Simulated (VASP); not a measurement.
# From one sheet to two: 1T-CdCl2 monolayer, part 2 of 5

What are the lattice, gap and band positions of 1T-CdCl2 monolayer, and what does a second sheet change?

VASP 6.6.1, plane waves and PAW; the level of theory is named at each step.

So far, gap on the k-mesh (eV): step 2 (relaxing the monolayer) 3.95; step 3 (a second relaxation) 3.95.

### 4. Vacuum level and density of states

Level of this step: PBE with D3(BJ); plane waves and PAW (Cd, Cl) (VASP).

A static run writes the electrostatic potential without exchange and correlation (LVHAR), which is flat in the vacuum and gives the level to count from. The dipole correction cancels the field that unlike faces would set up across the vacuum.

The input, INCAR:

```
SYSTEM = CdCl2
PREC = Normal
ENCUT = 360
EDIFF = 1E-06
NELM = 120
ISMEAR = 0
SIGMA = 0.03
LREAL = .FALSE.
ALGO = Fast
GGA = PE
IVDW = 12
NBANDS = 19
LORBIT = 11
LWAVE = .FALSE.
LCHARG = .TRUE.
IDIPOL = 3
LDIPOL = .TRUE.
DIPOL = 0.5 0.5 0.5
LVHAR = .TRUE.
LVACPOTAV = .TRUE.
NEDOS = 1500
LELF = .TRUE.
```

The input, POSCAR:

```
CdCl2
1.0
    3.8354012550      0.0000000000      0.0000000000
   -1.9177006275      3.3215549206      0.0000000000
    0.0000000000      0.0000000000     22.0000000000
Cd Cl
1 2
Direct
    0.0000000000      0.0000000000      0.5000000000
    0.3333333333      0.6666666667      0.4333089225
    0.6666666667      0.3333333333      0.5666910775
```

The input, KPOINTS:

```
Automatic mesh
0
Gamma
9 9 1
0 0 0
```

The input, KPOINTS_OPT:

```
Line mode
14
Line-mode
Reciprocal
  0.00000000   0.00000000   0.00000000 GAMMA
  0.50000000   0.00000000   0.00000000 M

  0.50000000   0.00000000   0.00000000 M
  0.33333333   0.33333333   0.00000000 K

  0.33333333   0.33333333   0.00000000 K
  0.00000000   0.00000000   0.00000000 GAMMA
```

Potentials, in the order of the species: Cd and Cl (PBE family, release 64).

Launch:

```
> mpirun -np 4 vasp_std
```

What it wrote:

```text
[banner, memory and clock lines left out]
running    4 mpi-ranks, on    1 nodes
 distrk:  each k-point on    4 cores,    1 groups
 distr:  one band on    1 cores,    4 groups

 POSCAR found type information on POSCAR CdCl
 POSCAR found :  2 types and       3 ions
 LDA part: xc-table for (Slater+PW92), standard interpolation
|                                                                             |
|           W    W    AA    RRRRR   N    N  II  N    N   GGGG   !!!           |
|           W    W   A  A   R    R  NN   N  II  NN   N  G    G  !!!           |
|           W    W  A    A  R    R  N N  N  II  N N  N  G       !!!           |
|           W WW W  AAAAAA  RRRRR   N  N N  II  N  N N  G  GGG   !            |
|           WW  WW  A    A  R   R   N   NN  II  N   NN  G    G                |
|           W    W  A    A  R    R  N    N  II  N    N   GGGG   !!!           |
|                                                                             |
|     The number of bands has been changed from the values supplied in        |
|     The orbitals not found in the WAVECAR file will be initialized with     |
|     random numbers, which is usually adequate. For correlated               |
|     calculations, however, you should redo the groundstate calculation.     |
|     I found NBANDS = 19. Now, NBANDS = 20.                                  |
|                                                                             |

 POSCAR, INCAR and KPOINTS ok, starting setup
 FFT: planning ... GRIDC
 FFT: planning ... GRID_SOFT
 FFT: planning ... GRID
 WAVECAR not read
 entering main loop
       N       E                     dE             d eps       ncg     rms          rms(c)
DAV:   1     0.196913880616E+03    0.19691E+03   -0.80928E+03   488   0.730E+02
DAV:   2     0.153018455122E+02   -0.18161E+03   -0.17449E+03   680   0.202E+02
DAV:   3    -0.786479198694E+01   -0.23167E+02   -0.23089E+02   552   0.786E+01
DAV:   4    -0.833116213963E+01   -0.46637E+00   -0.46600E+00   604   0.126E+01
DAV:   5    -0.833748732353E+01   -0.63252E-02   -0.63246E-02   620   0.146E+00    0.788E+00
RMM:   6    -0.771979861997E+01    0.61769E+00   -0.10274E+00   522   0.512E+00    0.674E+00
RMM:   7    -0.767861322400E+01    0.41185E-01   -0.42358E-01   583   0.304E+00    0.223E+00
RMM:   8    -0.766878207604E+01    0.98311E-02   -0.39123E-02   598   0.117E+00    0.747E-01
RMM:   9    -0.766959983541E+01   -0.81776E-03   -0.73405E-03   611   0.577E-01    0.189E-01
RMM:  10    -0.766977314485E+01   -0.17331E-03   -0.10074E-03   631   0.218E-01    0.901E-02
RMM:  11    -0.767054149735E+01   -0.76835E-03   -0.79905E-04   602   0.185E-01    0.718E-02
RMM:  12    -0.767058736380E+01   -0.45866E-04   -0.16401E-04   605   0.856E-02    0.219E-02
RMM:  13    -0.767080421689E+01   -0.21685E-03   -0.11408E-04   615   0.544E-02    0.137E-02
RMM:  14    -0.767104276797E+01   -0.23855E-03   -0.92482E-05   632   0.368E-02    0.924E-03
RMM:  15    -0.767115336526E+01   -0.11060E-03   -0.53949E-05   599   0.234E-02    0.878E-03
RMM:  16    -0.767120098092E+01   -0.47616E-04   -0.17816E-05   569   0.184E-02    0.476E-03
RMM:  17    -0.767121454662E+01   -0.13566E-04   -0.20287E-06   507   0.846E-03    0.320E-03
RMM:  18    -0.767123667822E+01   -0.22132E-04   -0.12707E-06   493   0.643E-03    0.185E-03
RMM:  19    -0.767123849465E+01   -0.18164E-05   -0.27183E-07   457   0.287E-03    0.781E-04
RMM:  20    -0.767124090624E+01   -0.24116E-05   -0.12636E-07   423   0.214E-03    0.599E-04
RMM:  21    -0.767124106856E+01   -0.16232E-06   -0.22303E-08   312   0.110E-03
|                                                                             |
|           W    W    AA    RRRRR   N    N  II  N    N   GGGG   !!!           |
|           W    W   A  A   R    R  NN   N  II  NN   N  G    G  !!!           |
|           W    W  A    A  R    R  N N  N  II  N N  N  G       !!!           |
|           W WW W  AAAAAA  RRRRR   N  N N  II  N  N N  G  GGG   !            |
|           WW  WW  A    A  R   R   N   NN  II  N   NN  G    G                |
|           W    W  A    A  R    R  N    N  II  N    N   GGGG   !!!           |
|                                                                             |
|     Did not find any points to average over, which means that no vacuum     |
|     field-free region was found. Please increase the size of  your cell     |
|     in the dimension of the dipole correction to obtain accurate            |
|     workfunction values.                                                    |
|                                                                             |

   1 F= -.82029778E+01 E0= -.82029778E+01  d E =-.238236E-12
 Start KPOINTS_OPT (optional k-point list driver)
k-point batch [1-12\42]
       N       E                     dE             ncg
DAV:   1    -0.106939251366E+04   -0.40200E+04      488
DAV:   2    -0.312502360608E+04   -0.20556E+04      692
DAV:   3    -0.337367482877E+04   -0.24865E+03      564
DAV:   4    -0.337861126073E+04   -0.49364E+01      560
DAV:   5    -0.337870877897E+04   -0.97518E-01      692
DAV:   6    -0.337871034846E+04   -0.15695E-02      624
DAV:   7    -0.337871040654E+04   -0.58072E-04      728
DAV:   8    -0.337871040887E+04   -0.23286E-05      596
DAV:   9    -0.337871040895E+04   -0.82534E-07      408
[...]
k-point batch [37-42\42]
       N       E                     dE             ncg
DAV:   1     0.248335761981E+04   -0.10613E+04      248
DAV:   2     0.150821212379E+04   -0.97515E+03      340
DAV:   3     0.136951147809E+04   -0.13870E+03      280
DAV:   4     0.136698951683E+04   -0.25220E+01      268
DAV:   5     0.136693184940E+04   -0.57667E-01      328
DAV:   6     0.136693088848E+04   -0.96092E-03      292
DAV:   7     0.136693086279E+04   -0.25686E-04      352
DAV:   8     0.136693086176E+04   -0.10327E-05      280
DAV:   9     0.136693086172E+04   -0.37134E-07      180
```

Run time: 40 s. Hardware: 4 MPI ranks of Intel Xeon Platinum 8259CL at 2.50GHz (Skylake/Cascade Lake), shared host; peak memory 0.63 GiB; 2.3 min of CPU time.

OUTCAR, selected parts (step 4):

```text
The static configuration has the point symmetry D_3d.

 Found     12 irreducible k-points:

   k-points           NKPTS =     12   k-points in BZ     NKDIM =     12   number of bands    NBANDS=     20

   NELECT =      26.0000    total number of electrons

 E-fermi :  -5.8218

 k-point     1 :       0.0000    0.0000    0.0000
  band No.  band energies     occupation
    ...
      9      -6.6442      2.00000
     10      -6.4861      2.00000
     11      -6.4861      2.00000
     12      -5.9602      2.00000
     13      -5.9602      2.00000
     14      -2.0077      0.00000
     15       0.3228      0.00000
     16       1.7429      0.00000
     17       1.7619      0.00000
     18       2.3385      0.00000
    ...

 k-point     2 :       0.1111    0.0000    0.0000
  band No.  band energies     occupation
    ...
      9      -6.7754      2.00000
     10      -6.5890      2.00000
     11      -6.5780      2.00000
     12      -6.2182      2.00000
     13      -5.9774      2.00000
     14      -1.6928      0.00000
     15       0.7270      0.00000
     16       1.8264      0.00000
     17       1.9160      0.00000
     18       2.4137      0.00000
    ...

 Edisp (eV)   -0.53174

  Total       0.02590     0.02590    -0.12656     0.00000     0.00000     0.00000
  in kB       0.14804     0.14804    -0.72349     0.00000     0.00000     0.00000
  external pressure =       -0.14 kB  Pullay stress =        0.00 kB

 POSITION                                       TOTAL-FORCE (eV/Angst)
 -----------------------------------------------------------------------------------
      0.00000      0.00000     11.00000         0.000000     -0.000000      0.000000
     -0.00000      2.21437      9.53280        -0.000000      0.000000     -0.010055
      1.91770      1.10718     12.46720        -0.000000      0.000000      0.010055
 -----------------------------------------------------------------------------------
    total drift:                               -0.000000      0.000000      0.000000

  FREE ENERGIE OF THE ION-ELECTRON SYSTEM (eV)
  ---------------------------------------------------
  free  energy   TOTEN  =        -8.2029777633 eV

  energy  without entropy=       -8.2029777633  energy(sigma->0) =       -8.20297776

 vacuum level on the upper side and lower side of the slab         2.013         2.013

[... 9 parts as in an earlier step ...]

[... 5 further parts left out ...]
```

Numbers from this step:

```
Fermi energy                                      : -5.822 eV
least gap on mesh and path                        : 3.952 eV
least direct gap on mesh and path                 : 3.952 eV
vacuum levels                                     : 2.013, 2.013 eV
ionisation potentials of the upper and lower face : 7.973, 7.973 eV
electron affinities of the upper and lower face   : 4.021, 4.021 eV
```

The electronic bands at the labelled points (eV, zero at the valence-band top; v1 is the highest filled band, c1 the lowest empty one):

```csv
point,v4,v3,v2,v1,c1,c2,c3,c4
Γ,-0.53,-0.53,0.00,0.00,3.95,6.28,7.70,7.72
0.54 of the way,-0.99,-0.98,-0.39,-0.06,4.94,7.18,8.36,8.60
M,-1.34,-1.26,-0.20,-0.08,4.79,7.07,9.34,9.42
0.46 of the way,-1.62,-1.32,-0.29,-0.20,5.06,7.61,9.10,9.63
K,-1.98,-1.70,-0.32,-0.32,5.32,8.48,8.48,9.83
0.54 of the way,-1.37,-0.73,-0.29,-0.27,5.01,7.77,7.85,8.63
Γ,-0.53,-0.53,0.00,0.00,3.95,6.28,7.70,7.72
```

Of the projections kept (Cd, Cl), the largest for each band there; the rest of the weight can lie on other orbitals:

```csv
point,v4,v3,v2,v1,c1,c2,c3,c4
Γ,Cl 0.97,Cl 0.97,Cl 0.88,Cl 0.88,Cl 0.52,Cd 0.62,Cl 0.69,Cl 0.59
M,Cl 0.94,Cl 0.95,Cl 0.89,Cl 0.88,Cd 0.64,Cd 0.53,Cd 0.78,Cd 0.75
K,Cl 0.85,Cl 0.92,Cl 0.90,Cl 0.90,Cd 0.58,Cd 0.50,Cd 0.50,Cl 0.51
Γ,Cl 0.97,Cl 0.97,Cl 0.88,Cl 0.88,Cl 0.52,Cd 0.62,Cl 0.69,Cl 0.59
```

Zero at the Fermi level. Table of planar average of the electrostatic potential by height:

```csv
height (Å),planar average of the electrostatic potential (eV)
0,7.83
1,7.84
2,7.83
3,7.83
4,7.83
5,7.83
6,7.83
7,7.83
8,7.63
9,1.19
10,-2.89
11,-0.417
12,-2.89
13,1.19
14,7.63
15,7.83
16,7.83
17,7.83
18,7.83
19,7.83
20,7.83
21,7.84
```

Density of states in the PAW spheres, an atom over height of the layer and energy from the Fermi level.

Ten even steps from '_' (0.00 states/eV) to '@' (2.83 states/eV), each cell a mean:
```
______
______
..__..
@@::@@
**..**
--__--
::__::
++__++
==__==
::__::
::__::
::__::
______
..__..
::::::
......
______
______
______
______
______
______
```
Columns: height of the layer (Å) from 9.5 to 12.5; rows upwards: energy from the Fermi level (eV) from -4.9 to 0.5.

ELF in the ca plane at fractional y = 0.000, with atoms of Cd within 0.2 Å of it. It is the smooth field of the valence electrons, not physical close to the nuclei.

Ten even steps from '0' (0.00) to '9' (0.76), each cell a mean:
```
00000000000000000000122000221000000010000000
00000000000000100011112222211110000000000000
00000000000000001245431222134542110000000000
00000000000000312578873111378875200000000000
00000000000001013689996201599986411100000000
00000000000000013589985111489986313000000000
00000000000000012367652111246753100000000000
00000000000000000122212222212221000000000000
00000000000020000000113101311000001000000000
00000000000000000000122000221000000000000000
```
Columns run along c (16.0 Å, from fractional 0.10 to 0.83 of the cell), rows up along a (3.8 Å). Atoms in or near the plane, at fractional coordinates: Cd at (0.50, 0.00).

Valence density in the ca plane at fractional y = 0.000, with atoms of Cd within 0.2 Å of it. It is the smooth field of the valence electrons, not physical close to the nuclei.

Ten steps, logarithmic in the rise over the least value, from '0' (0.00 × 1e0 e/Å³) to '9' (8.90 × 1e0 e/Å³), each cell a mean:
```
00000000000000000000136898631000000000000000
00000000000000000000124676421000000000000000
00000000000000000011222333222110000000000000
00000000000000000012222111222210000000000000
00000000000000000122332111233221000000000000
00000000000000000112322111223210000000000000
00000000000000000012222222222210000000000000
00000000000000000001123454321100000000000000
00000000000000000000125787521000000000000000
00000000000000000000136999631000000000000000
```
Columns run along c (16.0 Å, from fractional 0.10 to 0.83 of the cell), rows up along a (3.8 Å). Atoms in or near the plane, at fractional coordinates: Cd at (0.50, 0.00).

The map of layer states is cut here 0.5 eV above the Fermi level, so it leaves out the states above that, and it starts at -5 eV, leaving out a taller peak below that would set the scale.

The vacuum level lies 7.97 eV above the highest filled level at the upper face; both faces agree, as the slab has next to no dipole.

The program found no field-free point at its default tolerance, but its printed level agrees with the flat part of the planar average.

### 5. The slab in a field, field -0.1

A field across the slab, with the atoms held, gives the electronic response: the dipole changes linearly with the field, and the energy has a linear term from the slab's own dipole and a quadratic one from its polarisability.

INCAR, as its differences from that of step 4:

```diff
@@ -14,3 +14,4 @@
 LWAVE = .FALSE.
-LCHARG = .TRUE.
+LCHARG = .FALSE.
+KPAR = 4
 IDIPOL = 3
@@ -18,5 +19,2 @@
 DIPOL = 0.5 0.5 0.5
-LVHAR = .TRUE.
-LVACPOTAV = .TRUE.
-NEDOS = 1500
-LELF = .TRUE.
+EFIELD = -0.1
```

POSCAR is that of step 4.

KPOINTS is that of step 4.

Launch:

```
> mpirun -np 4 vasp_std
```

What it wrote:

```text
[... set-up lines as in an earlier step ...]
 entering main loop
       N       E                     dE             d eps       ncg     rms          rms(c)
DAV:   1     0.201418615096E+03    0.20142E+03   -0.79116E+03   456   0.762E+02
DAV:   2     0.153072911387E+02   -0.18611E+03   -0.18083E+03   645   0.210E+02
DAV:   3    -0.783980188522E+01   -0.23147E+02   -0.23062E+02   519   0.855E+01
DAV:   4    -0.833625687063E+01   -0.49645E+00   -0.49619E+00   599   0.138E+01
DAV:   5    -0.834222174448E+01   -0.59649E-02   -0.59640E-02   585   0.153E+00    0.788E+00
RMM:   6    -0.772115544237E+01    0.62107E+00   -0.11101E+00   496   0.548E+00    0.674E+00
RMM:   7    -0.768093559059E+01    0.40220E-01   -0.49048E-01   553   0.332E+00    0.222E+00
RMM:   8    -0.767007290396E+01    0.10863E-01   -0.44191E-02   569   0.128E+00    0.779E-01
RMM:   9    -0.767102738518E+01   -0.95448E-03   -0.91899E-03   573   0.652E-01    0.207E-01
RMM:  10    -0.767116126077E+01   -0.13388E-03   -0.11712E-03   586   0.252E-01    0.968E-02
RMM:  11    -0.767196507017E+01   -0.80381E-03   -0.95038E-04   560   0.212E-01    0.842E-02
RMM:  12    -0.767199876146E+01   -0.33691E-04   -0.19699E-04   577   0.995E-02    0.257E-02
RMM:  13    -0.767219874913E+01   -0.19999E-03   -0.12496E-04   572   0.598E-02    0.139E-02
RMM:  14    -0.767243510746E+01   -0.23636E-03   -0.83248E-05   585   0.380E-02    0.802E-03
RMM:  15    -0.767256764717E+01   -0.13254E-03   -0.63751E-05   555   0.271E-02    0.111E-02
RMM:  16    -0.767262055771E+01   -0.52911E-04   -0.26968E-05   526   0.225E-02    0.554E-03
RMM:  17    -0.767262573454E+01   -0.51768E-05   -0.25604E-06   476   0.989E-03    0.428E-03
RMM:  18    -0.767265324380E+01   -0.27509E-04   -0.25352E-06   487   0.843E-03    0.218E-03
RMM:  19    -0.767265386733E+01   -0.62353E-06   -0.36953E-07   408   0.329E-03
   1 F= -.82043906E+01 E0= -.82043906E+01  d E =-.256028E-11
```

Elapsed: 17 s, on 4 MPI ranks; peak memory 0.78 GiB; 58 s of CPU time.

Parts of OUTCAR (step 5):

```text
   NELECT =      26.0000    total number of electrons

 dipolmoment           0.000000      0.000000     -0.028225 electrons x Angstroem

 E-fermi :  -5.8286

 k-point     1 :       0.0000    0.0000    0.0000
  band No.  band energies     occupation
    ...
      9      -6.6441      2.00000
     10      -6.4877      2.00000
     11      -6.4877      2.00000
     12      -5.9591      2.00000
     13      -5.9591      2.00000
     14      -2.0087      0.00000
     15       0.3206      0.00000
     16       1.4235      0.00000
     17       1.9843      0.00000
     18       2.1558      0.00000
    ...

 Edisp (eV)   -0.53174

  Total       0.02296     0.02296    -0.13145    -0.00000     0.00000     0.00000
  in kB       0.13123     0.13123    -0.75145    -0.00000     0.00000     0.00000
  external pressure =       -0.16 kB  Pullay stress =        0.00 kB

 POSITION                                       TOTAL-FORCE (eV/Angst)
 -----------------------------------------------------------------------------------
      0.00000      0.00000     11.00000         0.000000     -0.000000      0.051745
     -0.00000      2.21437      9.53280        -0.000000      0.000000     -0.036789
      1.91770      1.10718     12.46720         0.000000      0.000000     -0.014957
 -----------------------------------------------------------------------------------
    total drift:                               -0.000000     -0.000000      0.000061

  FREE ENERGIE OF THE ION-ELECTRON SYSTEM (eV)
  ---------------------------------------------------
  free  energy   TOTEN  =        -8.2043905621 eV

  energy  without entropy=       -8.2043905621  energy(sigma->0) =       -8.20439056

 vacuum level on the upper side and lower side of the slab         2.756         1.052

[... 8 parts as in an earlier step ...]

[... 9 further parts left out ...]
```

Numbers from this step:

| Item | Value |
| --- | --- |
| electronic cycles | 19 |
| free energy (TOTEN) | -8.204 eV |
| Fermi energy | -5.829 eV |
| dipole moment | 0, 0, -0.02823 e·Å |
| gap on the k-mesh | 3.950 eV |
| least direct gap on the k-mesh | 3.950 eV |

Force by atom:

```csv
atom,x (eV/Å),y (eV/Å),z (eV/Å),size
Cd1,0.0000,0.0000,0.0517,0.0517
Cl2,0.0000,0.0000,-0.0368,0.0368
Cl3,0.0000,0.0000,-0.0150,0.0150
```

VASP counts the dipole in electrons times Å, so a positive number points the physical dipole along −c. A positive EFIELD is likewise a physical field along −c.

Energy at zero smearing: -8.20439 eV.

### 6. The slab in a field, field 0.1

INCAR, as its differences from that of step 5:

```diff
@@ -19,2 +19,2 @@
 DIPOL = 0.5 0.5 0.5
-EFIELD = -0.1
+EFIELD = 0.1
```

POSCAR is that of step 5.

KPOINTS is that of step 5.

Launch:

```
> mpirun -np 4 vasp_std
```

What it wrote:

```text
[... set-up lines as in an earlier step ...]
 entering main loop
       N       E                     dE             d eps       ncg     rms          rms(c)
DAV:   1     0.201250785065E+03    0.20125E+03   -0.79093E+03   456   0.762E+02
DAV:   2     0.159143410405E+02   -0.18534E+03   -0.18108E+03   631   0.209E+02
DAV:   3    -0.783082186959E+01   -0.23745E+02   -0.23671E+02   510   0.861E+01
DAV:   4    -0.833489483968E+01   -0.50407E+00   -0.50365E+00   592   0.139E+01
[...]
RMM:  17    -0.767262577101E+01   -0.69539E-05   -0.22567E-06   469   0.970E-03    0.378E-03
RMM:  18    -0.767265290717E+01   -0.27136E-04   -0.20938E-06   467   0.788E-03    0.202E-03
RMM:  19    -0.767265385567E+01   -0.94850E-06   -0.34239E-07   407   0.315E-03
   1 F= -.82043906E+01 E0= -.82043906E+01  d E =-.252175E-11
```

Wall time 17 s (4 MPI ranks); peak memory 0.79 GiB; 58 s of CPU time.

Parts of OUTCAR (step 6):

```text
 Edisp (eV)   -0.53174

  Total       0.02309     0.02309    -0.13085     0.00000     0.00000    -0.00000
  in kB       0.13202     0.13202    -0.74799     0.00000     0.00000    -0.00000
  external pressure =       -0.16 kB  Pullay stress =        0.00 kB

 POSITION                                       TOTAL-FORCE (eV/Angst)
 -----------------------------------------------------------------------------------
      0.00000      0.00000     11.00000        -0.000000      0.000000     -0.051707
     -0.00000      2.21437      9.53280         0.000000      0.000000      0.014661
      1.91770      1.10718     12.46720        -0.000000     -0.000000      0.037046
 -----------------------------------------------------------------------------------
    total drift:                                0.000000      0.000000     -0.000144

  FREE ENERGIE OF THE ION-ELECTRON SYSTEM (eV)
  ---------------------------------------------------
  free  energy   TOTEN  =        -8.2043905504 eV

  energy  without entropy=       -8.2043905504  energy(sigma->0) =       -8.20439055

[... 2 parts as in an earlier step ...]

[... 1 further part left out ...]
[key lines of the parts left out:]
E-fermi :  -5.8286
```

Numbers from this step:

```yaml
dipole_moment: 0, 0, 0.02823 e·Å
```

Energy at zero smearing: -8.20439 eV.

(Part 2 of 5 ends here.)

[Lines on the potential files, build, host, timing and source positions are cut from VASP's logs without a mark.]

[Logs are printed without paths, hosts, clocks, repeated set-up lines and the standing remarks that a program may print on its own settings, such as how far it seeks lower states.]

[Hosts, paths, dates, database ids (printed as entryN), source tags and the programs' standing remarks are cut or masked in the printed files.]

[Runs that stopped without an error message from VASP are left out.]

[In band tables of VASP the shares of atoms and orbitals are scaled to a sum of 1 inside the atoms' spheres.]
